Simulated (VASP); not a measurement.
Consider the following.

```yaml
crystal:
  lattice:
    - [4.25907, 0.00000, 0.00000]
    - [-2.12954, 3.68846, 0.00000]
    - [0.00000, 0.00000, 5.09045]
  atoms:
    - { symbol: Ba, position: [0.00000, 0.00000, 0.99874] }
    - { symbol: Ga, position: [0.66667, 0.33333, 0.53729] }
    - { symbol: Si, position: [0.33333, 0.66667, 0.45885] }
    - { symbol: H, position: [0.66667, 0.33333, 0.87882] }
```

The numbers are results of PBEsol GGA, VASP's PBE PAW potentials (set 64) (plane waves; VASP 6.6.1), not measurements. Run with 400 eV cut-off, Gaussian smearing of 0.050 eV, potentials Ba_sv Ga_d Si H.

Unless said otherwise, spin-orbit coupling is left out, though it shifts the bands of the heavy elements here.

### Question
What does the run give for the band gap (along the path) with the smallest direct gap where there is one?

### Answer

```
Quantity                                Value
------------------------------------  -------
band gap (along the path)             0.44 eV
smallest direct gap (along the path)  0.85 eV
```

The structure comes from a computed database's BaGaSiH entry (P3m1); how it stands against other phases isn't given here. It was relaxed first.
